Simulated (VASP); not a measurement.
OSZICAR of a VASP run on Al4Ga4As8 (ordered alloy cell):

File OSZICAR:
```
       N       E                     dE             d eps       ncg     rms          rms(c)
DAV:   1     0.142970195090E+04    0.14297E+04   -0.15013E+01  3228   0.274E+01    0.495E+00
DAV:   2     0.142976749262E+04    0.65542E-01   -0.77697E+00  2248   0.122E+01    0.748E+00
DAV:   3     0.142983697135E+04    0.69479E-01   -0.34903E-01  3000   0.329E+00    0.780E+00
DAV:   4     0.142928384549E+04   -0.55313E+00   -0.11242E-01  2344   0.154E+00    0.974E+00
DAV:   5     0.143452676794E+04    0.52429E+01   -0.17687E+00  2364   0.667E+00    0.603E+00
DAV:   6     0.143592849924E+04    0.14017E+01   -0.14950E+00  2288   0.380E+00    0.772E+00
DAV:   7     0.143615041328E+04    0.22191E+00   -0.11989E-01  2484   0.182E+00    0.614E+00
DAV:   8     0.143593782783E+04   -0.21259E+00   -0.10491E-01  2338   0.150E+00    0.390E+00
DAV:   9     0.143572370303E+04   -0.21412E+00   -0.53677E-02  2526   0.109E+00    0.176E+00
DAV:  10     0.143563529740E+04   -0.88406E-01   -0.13366E-02  2424   0.536E-01    0.184E+00
DAV:  11     0.143564038697E+04    0.50896E-02   -0.53290E-04  3452   0.100E-01    0.176E+00
DAV:  12     0.143563839956E+04   -0.19874E-02   -0.10361E-03  2386   0.179E-01    0.172E+00
DAV:  13     0.143546795644E+04   -0.17044E+00   -0.94737E-03  2488   0.618E-01    0.772E-01
DAV:  14     0.143540070625E+04   -0.67250E-01   -0.33341E-03  2450   0.292E-01    0.600E-01
DAV:  15     0.143542795363E+04    0.27247E-01   -0.19658E-04  3070   0.608E-02    0.566E-01
DAV:  16     0.143544640457E+04    0.18451E-01   -0.95157E-05  2454   0.688E-02    0.393E-01
DAV:  17     0.143544214824E+04   -0.42563E-02   -0.21651E-04  2606   0.792E-02    0.140E-01
DAV:  18     0.143542600293E+04   -0.16145E-01   -0.10973E-04  2478   0.646E-02    0.770E-02
DAV:  19     0.143541619166E+04   -0.98113E-02   -0.54972E-05  2634   0.345E-02    0.230E-02
DAV:  20     0.143540678311E+04   -0.94085E-02   -0.29543E-05  2414   0.220E-02    0.173E-02
DAV:  21     0.143540560341E+04   -0.11797E-02   -0.96510E-06  2408   0.142E-02    0.137E-02
DAV:  22     0.143540572898E+04    0.12557E-03   -0.29763E-06  1944   0.814E-03    0.125E-02
DAV:  23     0.143540621126E+04    0.48227E-03   -0.83590E-07  1302   0.491E-03    0.151E-02
DAV:  24     0.143540758695E+04    0.13757E-02   -0.47771E-07  1254   0.622E-03    0.510E-03
DAV:  25     0.143540814762E+04    0.56066E-03   -0.44034E-07  1254   0.330E-03    0.141E-03
DAV:  26     0.143540815014E+04    0.25264E-05   -0.11256E-07  1248   0.197E-03    0.829E-04
DAV:  27     0.143540777979E+04   -0.37035E-03   -0.43802E-08  1218   0.118E-03    0.166E-03
DAV:  28     0.143540794627E+04    0.16648E-03   -0.11423E-08  1206   0.755E-04    0.117E-03
DAV:  29     0.143540801492E+04    0.68653E-04   -0.70134E-09  1206   0.456E-04    0.713E-04
DAV:  30     0.143540807966E+04    0.64739E-04   -0.54817E-09  1206   0.421E-04    0.155E-04
DAV:  31     0.143540799855E+04   -0.81108E-04   -0.22769E-09  1206   0.313E-04    0.922E-05
DAV:  32     0.143540799632E+04   -0.22295E-05   -0.91054E-10  1206   0.177E-04    0.614E-05
DAV:  33     0.143540800272E+04    0.63995E-05   -0.47017E-10  1206   0.123E-04    0.646E-05
DAV:  34     0.143540800950E+04    0.67719E-05   -0.24509E-10  1206   0.829E-05    0.355E-05
DAV:  35     0.143540801220E+04    0.27010E-05   -0.13238E-10  1200   0.652E-05    0.310E-05
DAV:  36     0.143540801469E+04    0.24979E-05   -0.68336E-11  1206   0.455E-05    0.347E-05
DAV:  37     0.143540800477E+04   -0.99237E-05   -0.66737E-11  1206   0.563E-05    0.102E-05
DAV:  38     0.143540800543E+04    0.65980E-06   -0.96768E-12  1206   0.286E-05
   1 F= 0.14354080E+04 E0= 0.14354080E+04  d E =-.162256E-11
```

Task: Which electronic solver shows in the log?

Result: It is blocked Davidson (ALGO = Normal, or the opening steps of other solvers). The INCAR had ALGO = Normal.

Task: Can the final energy be trusted as converged?

Result: Self-consistency was reached. It stopped with EDIFF = 1E-6, NELM = 200 (modified Becke-Johnson potential (mBJ), plane waves, VASP's PBE PAW potentials (set 64)). mBJ is a potential without an energy functional, so only the levels count.

The cell's shape comes from a PBE relaxation.
